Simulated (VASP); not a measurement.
# MnPSe3 in VASP: single point with PBE+U

Aim: the single point of MnPSe3 with PBE+U.

All numbers are computed with VASP 6.6.1; they aren't measurements. Logs are shortened: lines on timing, memory, paths and dates and some standing lists are left out, and cuts for length are marked.

### 1 The cell of the first run

The cell holds a slab with vacuum, 10 atoms: a = 6.400 Å, b = 6.400 Å, c = 18.405 Å, α = 90.00°, β = 90.00°, γ = 120.00°.

### 2 Single point, PBE+U, collinear spin, antiferromagnetic start

File INCAR:

```
SYSTEM = MnPSe3
ALGO     = Normal         ! electronic algorithm
EDIFF    = 1E-6           ! SCF threshold, eV
ENCUT    = 520            ! plane-wave cutoff, eV
GGA      = PE             ! functional
ISIF     = 2              ! what is computed and relaxed
ISMEAR   = -1             ! smearing method
ISPIN    = 2              ! spin polarisation
LASPH    = .True.         ! aspherical terms in the spheres
LCHARG   = .True.         ! write CHGCAR
LDAU     = .True.         ! DFT+U
LDAUJ    = 0 0 0        
LDAUL    = 2 -1 -1        ! shell
LDAUPRINT= 1            
LDAUTYPE = 2            
LDAUU    = 5.2 0 0        ! U, eV
LELF     = .True.         ! ELF
LMAXMIX  = 4              ! l up to which the mixer works
LORBIT   = 11             ! projections on sites
LREAL    = .False.        ! projectors in reciprocal space
LVHAR    = .True.       
LWAVE    = .False.        ! write WAVECAR
MAGMOM   = 4.5 -4.5 0 0 0 0 0 0 0 0 ! initial moments
NBANDS   = 51             ! bands
NELM     = 150            ! most SCF steps
PREC     = Accurate       ! precision mode
SIGMA    = 0.05           ! smearing width, eV
```

File KPOINTS:

```
k-points
0
Gamma
  4 4 1
  0 0 0
```

File POSCAR:

```
MnPSe3
1.0
    6.3995610000      0.0000000000      0.0000000000
   -3.1997800000      5.5421820000      0.0000000000
    0.0000000000      0.0000000000     18.4045380000
Mn Se P
2 6 2
Direct
    0.0000000000      0.0000000000      0.5010700000
    0.6666670000      0.3333330000      0.4989300000
    0.3360200000      0.9982500000      0.5924920000
    0.6622310000      0.6639800000      0.5924920000
    0.0017500000      0.3377690000      0.5924920000
    0.3306470000      0.3350830000      0.4075080000
    0.0044360000      0.6693530000      0.4075080000
    0.6649170000      0.9955640000      0.4075080000
    0.3333330000      0.6666670000      0.4396900000
    0.3333330000      0.6666670000      0.5603100000
```

Potentials or basis: VASP PAW PBE potentials, release 64 (Mn_pv, Se, P).

Launch:

```
$ cat potpaw_PBE.64/Mn_pv/POTCAR potpaw_PBE.64/Se/POTCAR potpaw_PBE.64/P/POTCAR > POTCAR
$ mpirun -np 1 vasp_std > vasp.out
```

OUTCAR:

```text
SYSTEM = MnPSe3
   EDIFF = 1E-6
   ENCUT = 520
   GGA = PE
   ISIF = 2
   ISMEAR = -1
   ISPIN = 2
   LASPH = .True.
   LORBIT = 11
   LREAL = .False.
   NELM = 150
   PREC = Accurate

 ion  position               nearest neighbor table
   1  0.000  0.000  0.501-   5 2.73   4 2.73   3 2.73   7 2.74   6 2.74   8 2.74
   2  0.667  0.333  0.499-   8 2.73   7 2.73   6 2.73   4 2.74   3 2.74   5 2.74
   3  0.336  0.998  0.592-  10 2.19   1 2.73   2 2.74
   4  0.662  0.664  0.592-  10 2.19   1 2.73   2 2.74
   5  0.002  0.338  0.592-  10 2.19   1 2.73   2 2.74
   6  0.331  0.335  0.408-   9 2.19   2 2.73   1 2.74
   7  0.004  0.669  0.408-   9 2.19   2 2.73   1 2.74
   8  0.665  0.996  0.408-   9 2.19   2 2.73   1 2.74
   9  0.333  0.667  0.440-   7 2.19   8 2.19   6 2.19  10 2.22
  10  0.333  0.667  0.560-   3 2.19   5 2.19   4 2.19   9 2.22

  LATTYP: Found a hexagonal cell.
 ALAT       =     6.3995610000
 C/A-ratio  =     2.8759063317

  Lattice vectors:

 A1 = (   6.3995610000,   0.0000000000,   0.0000000000)
 A2 = (  -3.1997800000,   5.5421820000,   0.0000000000)
 A3 = (   0.0000000000,   0.0000000000,  18.4045380000)

Analysis of symmetry for initial positions (statically):
=====================================================================
 Subroutine PRICEL returns:
 Original cell was already a primitive cell.

 Routine SETGRP: Setting up the symmetry group for a
 hexagonal supercell.

 Subroutine GETGRP returns: Found  6 space group operations
 (whereof  3 operations were pure point group operations)
 out of a pool of 24 trial point group operations.

The static configuration has the point symmetry C_3 .
 The point group associated with its full space group is S_6 .

Analysis of symmetry for dynamics (positions and initial velocities):
=====================================================================
 Subroutine PRICEL returns:
 Original cell was already a primitive cell.

 Routine SETGRP: Setting up the symmetry group for a
 hexagonal supercell.

 Subroutine GETGRP returns: Found  6 space group operations
 (whereof  3 operations were pure point group operations)
 out of a pool of 24 trial point group operations.

The dynamic configuration has the point symmetry C_3 .
 The point group associated with its full space group is S_6 .

Analysis of structural, dynamic, and magnetic symmetry:
=====================================================================
 Subroutine PRICEL returns:
 Original cell was already a primitive cell.

 Routine SETGRP: Setting up the symmetry group for a
 hexagonal supercell.

 Subroutine GETGRP returns: Found  6 space group operations
 (whereof  3 operations were pure point group operations)
 out of a pool of 24 trial point group operations.

The overall configuration has the point symmetry C_3 .
 The point group associated with its full space group is S_6 .

 Subroutine INISYM returns: Found  6 space group operations
 (whereof  3 operations are pure point group operations),
 and found     1 'primitive' translations

----------------------------------------------------------------------------------------

                                     Primitive cell

  volume of cell :     652.7635

  direct lattice vectors                    reciprocal lattice vectors
     6.399561000  0.000000000  0.000000000     0.156260719  0.090217160  0.000000000
    -3.199780000  5.542182000  0.000000000     0.000000000  0.180434349  0.000000000
     0.000000000  0.000000000 18.404538000     0.000000000  0.000000000  0.054334426

  length of vectors
     6.399561000  6.399560404 18.404538000     0.180434332  0.180434349  0.054334426
[... 151 lines left out ...]
  o =  0.9569  v =  0.2408 -0.3565  0.0000 -0.7407 -0.5160  0.0000  0.0000  0.0000  0.0000  0.0000      0.0000  0.0000  0.0000  0.0000  0.0000  0.0000  0.0000  0.0000  0.0000  0.0000

atom =   2  type =  1  l = 2

 onsite density matrix

spin component  1

  0.0287 -0.0297 -0.0000  0.0003  0.0000
 -0.0297  0.0580  0.0000  0.0000  0.0003
 -0.0000  0.0000  0.0129 -0.0000 -0.0000
  0.0003  0.0000 -0.0000  0.0580  0.0297
  0.0000  0.0003 -0.0000  0.0297  0.0287

spin component  2

  0.9394 -0.0121 -0.0000  0.0001  0.0000
 -0.0121  0.9485  0.0000  0.0000  0.0001
 -0.0000  0.0000  0.9356 -0.0000 -0.0000
  0.0001  0.0000 -0.0000  0.9485  0.0121
  0.0000  0.0001 -0.0000  0.0121  0.9394

 occupancies and eigenvectors

  o =  0.0103  v =  0.7692  0.4759  0.0000 -0.2291  0.3597  0.0000  0.0000  0.0000  0.0000  0.0000      0.0000  0.0000  0.0000  0.0000  0.0000  0.0000  0.0000  0.0000  0.0000  0.0000
  o =  0.0103  v = -0.3597 -0.2291  0.0000 -0.4759  0.7692  0.0000  0.0000  0.0000  0.0000  0.0000      0.0000  0.0000  0.0000  0.0000  0.0000  0.0000  0.0000  0.0000  0.0000  0.0000
  o =  0.0129  v =  0.0000  0.0000 -1.0000 -0.0000  0.0000  0.0000  0.0000  0.0000  0.0000  0.0000      0.0000  0.0000  0.0000  0.0000  0.0000  0.0000  0.0000  0.0000  0.0000  0.0000
  o =  0.0765  v = -0.4785  0.7651  0.0000 -0.3683 -0.2237  0.0000  0.0000  0.0000  0.0000  0.0000      0.0000  0.0000  0.0000  0.0000  0.0000  0.0000  0.0000  0.0000  0.0000  0.0000
  o =  0.0765  v =  0.2237 -0.3683  0.0000 -0.7651 -0.4785  0.0000  0.0000  0.0000  0.0000  0.0000      0.0000  0.0000  0.0000  0.0000  0.0000  0.0000  0.0000  0.0000  0.0000  0.0000
  o =  0.9311  v =  0.0000  0.0000  0.0000  0.0000  0.0000  0.7449  0.5131  0.0000 -0.2470  0.3476      0.0000  0.0000  0.0000  0.0000  0.0000  0.0000  0.0000  0.0000  0.0000  0.0000
  o =  0.9311  v =  0.0000  0.0000  0.0000  0.0000  0.0000 -0.3476 -0.2470  0.0000 -0.5131  0.7449      0.0000  0.0000  0.0000  0.0000  0.0000  0.0000  0.0000  0.0000  0.0000  0.0000
  o =  0.9356  v =  0.0000  0.0000  0.0000  0.0000  0.0000  0.0000  0.0000 -1.0000 -0.0000  0.0000      0.0000  0.0000  0.0000  0.0000  0.0000  0.0000  0.0000  0.0000  0.0000  0.0000
  o =  0.9569  v =  0.0000  0.0000  0.0000  0.0000  0.0000 -0.5160  0.7407  0.0000 -0.3565 -0.2408      0.0000  0.0000  0.0000  0.0000  0.0000  0.0000  0.0000  0.0000  0.0000  0.0000
  o =  0.9569  v =  0.0000  0.0000  0.0000  0.0000  0.0000  0.2408 -0.3565  0.0000 -0.7407 -0.5160      0.0000  0.0000  0.0000  0.0000  0.0000  0.0000  0.0000  0.0000  0.0000  0.0000

 number of electron      71.9999982 magnetization      -0.0000000

 Free energy of the ion-electron system (eV)
  ---------------------------------------------------
  ext. energy  EPLUGINS =         0.00000000
  ---------------------------------------------------
  free energy    TOTEN  =       -49.57067402 eV

  energy without entropy =      -49.57067402  energy(sigma->0) =      -49.57067402

 E-fermi :  -1.5229     XC(G=0):  -3.8742

 val. band max:       -2.5932526175   @ k =   0.2500   0.2500   0.0000
 cond. band min:      -0.4707633405   @ k =   0.2500   0.2500   0.0000
 fundamental gap:      2.1224892770
 Fermi energy:        -1.5229126195

 spin component 1

 k-point     1 :       0.0000    0.0000    0.0000
  band No.  band energies     occupation
      1     -52.5554      1.00000
      2     -52.5554      1.00000
      3     -52.5224      1.00000
      4     -47.6685      1.00000
      5     -47.6685      1.00000
      6     -47.6441      1.00000
[... 193 lines left out ...]
     47       2.1449      0.00000
     48       2.4480      0.00000
 Fermi energy:        -1.5229126195

 spin component 2

 k-point     1 :       0.0000    0.0000    0.0000
  band No.  band energies     occupation
      1     -52.5554      1.00000
      2     -52.5554      1.00000
      3     -52.5224      1.00000
      4     -47.6686      1.00000
      5     -47.6686      1.00000
      6     -47.6441      1.00000
[... 193 lines left out ...]
     47       2.1449      0.00000
     48       2.4480      0.00000
 [bands above 48 left out]

------------------------ aborting loop because EDIFF is reached ----------------------------------------

  FORCE on cell =-STRESS in cart. coord.  units (eV):
  Direction    XX          YY          ZZ          XY          YZ          ZX
  --------------------------------------------------------------------------------------
  -------------------------------------------------------------------------------------
  Total        3.8715846      3.8715841      3.3380701      0.0000001     -0.0000000     -0.0000000
  in kB        9.5026220      9.5026206      8.1931357      0.0000003     -0.0000000     -0.0000000
  external PRESSURE =       9.0661261 kB  Pullay stress =       0.0000000 kB

 VOLUME and BASIS-vectors are now :
 -----------------------------------------------------------------------------
  energy-cutoff  :      520.00
  volume of cell :      652.76
      direct lattice vectors                 reciprocal lattice vectors
     6.399561000  0.000000000  0.000000000     0.156260719  0.090217160  0.000000000
    -3.199780000  5.542182000  0.000000000     0.000000000  0.180434349  0.000000000
     0.000000000  0.000000000 18.404538000     0.000000000  0.000000000  0.054334426

 POSITION                                       TOTAL-FORCE (eV/Angst)
 -----------------------------------------------------------------------------------
      0.00000      0.00000      9.22196         0.000000      0.000000     -0.004867
      3.19978      1.84739      9.18258        -0.000000      0.000000      0.004867
     -1.04380      5.53248     10.90454        -0.075914      0.126818      0.344324
      2.11340      3.67990     10.90454         0.147784      0.002334      0.344324
     -1.06959      1.87198     10.90454        -0.071870     -0.129152      0.344324
      1.04380      1.85709      7.50000         0.075914     -0.126818     -0.344324
     -2.11339      3.70968      7.50000        -0.147784     -0.002334     -0.344324
      1.06959      5.51760      7.50000         0.071870      0.129152     -0.344324
     -0.00000      3.69479      8.09229        -0.000000      0.000000      0.069676
     -0.00000      3.69479     10.31225         0.000000      0.000000     -0.069676
 -----------------------------------------------------------------------------------
    total drift:                               -0.004762      0.002750     -0.004093

  FREE ENERGIE OF THE ION-ELECTRON SYSTEM (eV)
  ---------------------------------------------------
  free  energy   TOTEN  =       -49.5706740190 eV

  energy  without entropy=      -49.5706740178  energy(sigma->0) =      -49.57067402

 total charge

# of ion       s       p       d       tot
------------------------------------------
    1        0.229   6.172   4.881  11.282
    2        0.229   6.172   4.881  11.282
    3        1.475   2.351   0.041   3.868
    4        1.475   2.351   0.041   3.868
    5        1.475   2.351   0.041   3.868
    6        1.475   2.351   0.041   3.868
    7        1.475   2.351   0.041   3.868
    8        1.475   2.351   0.041   3.868
    9        1.014   1.393   0.000   2.407
   10        1.014   1.393   0.000   2.407
--------------------------------------------------
tot         11.338  29.236  10.009  50.583

 magnetization (x)

# of ion       s       p       d       tot
------------------------------------------
    1        0.036   0.031   4.515   4.581
    2       -0.036  -0.031  -4.515  -4.581
    3       -0.000  -0.000   0.000  -0.000
    4       -0.000  -0.000   0.000  -0.000
    5       -0.000  -0.000   0.000  -0.000
    6        0.000   0.000  -0.000   0.000
    7        0.000   0.000  -0.000   0.000
    8        0.000   0.000  -0.000   0.000
    9       -0.000  -0.000   0.000  -0.000
   10        0.000   0.000   0.000   0.000
--------------------------------------------------
tot          0.000  -0.000   0.000   0.000
```

Wall time 11 min (1 thread of Intel Xeon Platinum 8259CL at 2.50GHz (Skylake/Cascade Lake), shared host); peak memory 1 GiB.

What came out:

```yaml
Free_energy: -49.5707 eV
Largest_force: 0.375 eV/Å
Band_gap_on_the_k_mesh: 2.12 eV
Net_moment: 0.00 μB per cell
Site_moments: Mn +4.58, -4.58; Se -0.00, +0.00 (each value once); P -0.00, +0.00 μB
Valence_electrons_inside_the_program's_atomic_spheres: Mn 11.28; Se 3.87; P 2.41
```

Forces on the atoms (eV/Å):
```
Mn   0.000  0.000 -0.005
Mn   0.000  0.000  0.005
Se  -0.076  0.127  0.344
Se   0.148  0.002  0.344
Se  -0.072 -0.129  0.344
Se   0.076 -0.127 -0.344
Se  -0.148 -0.002 -0.344
Se   0.072  0.129 -0.344
P    0.000  0.000  0.070
P    0.000  0.000 -0.070
```

Eigenvalues of the final occupation matrices:
| site | spin | trace | eigenvalues |
| --- | --- | --- | --- |
| site 1 d | 1 | 4.71 | 0.93 0.93 0.94 0.96 0.96 |
| site 1 d | 2 | 0.19 | 0.01 0.01 0.01 0.08 0.08 |
| site 2 d | 1 | 0.19 | 0.01 0.01 0.01 0.08 0.08 |
| site 2 d | 2 | 4.71 | 0.93 0.93 0.94 0.96 0.96 |

Caveat: there is no dipole correction, which matters where the two faces differ; the antiferromagnetic order is the one typed at the start, and another may lie lower. The state reached can hang on the start; a lower one may exist.
